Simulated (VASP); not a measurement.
Calculation: PBE GGA, VASP's PBE PAW potentials (set 64) (plane waves; VASP).

VASP ran on this input.

### POSCAR
```
MgS(110) slab
1
    3.6929481051     0.0000000000     0.0000000000
    0.0000000000     5.2226176678    -0.0000000000
   -0.0000000000    -0.0000000000    29.8370366973
Mg S
8 8
Direct
  0.0000000000   0.0000000000   0.2834010000
  0.5000000000   0.5000000000   0.3452870000
  0.0000000000   0.0000000000   0.4071720000
  0.5000000000   0.5000000000   0.4690570000
  0.0000000000   0.0000000000   0.5309430000
  0.5000000000   0.5000000000   0.5928280000
  0.0000000000   0.0000000000   0.6547130000
  0.5000000000   0.5000000000   0.7165990000
  0.5000000000   0.0000000000   0.3452870000
  0.0000000000   0.5000000000   0.2834010000
  0.5000000000   0.0000000000   0.4690570000
  0.0000000000   0.5000000000   0.4071720000
  0.5000000000   0.0000000000   0.5928280000
  0.0000000000   0.5000000000   0.5309430000
  0.5000000000   0.0000000000   0.7165990000
  0.0000000000   0.5000000000   0.6547130000
```

**KPOINTS**
```
Automatic
0
G
6 4 1
0 0 0
```

### INCAR
```
ALGO  =  Normal
DIPOL  =  0.5 0.5 0.5
EDIFF  =  1E-5
EDIFFG  =  -0.03
ENCUT  =  400
GGA  =  PE
IBRION  =  2
IDIPOL  =  3
ISIF  =  2
ISMEAR  =  0
LASPH  =  T
LCHARG  =  F
LDIPOL  =  T
LREAL  =  F
LWAVE  =  T
NELM  =  100
NELMIN  =  4
NSW  =  50
PREC  =  Normal
SIGMA  =  0.05
SYSTEM  =  MgS(110) slab
```

POTCAR, in this order: Mg S (PBE.64 set). Program: vasp_std.

Task: Predict the energy per atom (σ→0), band gap (on the k-mesh).

Result: 
The energy per atom (σ→0) comes out as -4.116 eV/atom. The band gap (on the k-mesh) is 1.77 eV.

### OSZICAR
```
...
       N       E                     dE             d eps       ncg     rms          rms(c)
DAV:   1    -0.658526055562E+02   -0.18580E-02   -0.11915E-01   984   0.129E+00    0.214E-01
DAV:   2    -0.658530827058E+02   -0.47715E-03   -0.71504E-03  1210   0.373E-01    0.118E-01
DAV:   3    -0.658530693979E+02    0.13308E-04   -0.45733E-04  1272   0.904E-02    0.828E-02
DAV:   4    -0.658530498658E+02    0.19532E-04   -0.37357E-05  1054   0.289E-02    0.603E-02
DAV:   5    -0.658530311420E+02    0.18724E-04   -0.83306E-05  1075   0.434E-02    0.310E-02
DAV:   6    -0.658530314882E+02   -0.34622E-06   -0.33575E-05   999   0.251E-02
  12 F= -.65853031E+02 E0= -.65853031E+02  d E =-.228737E-02
```

The cell is a thin slab with vacuum, built from MgS (rock salt): (110) face.
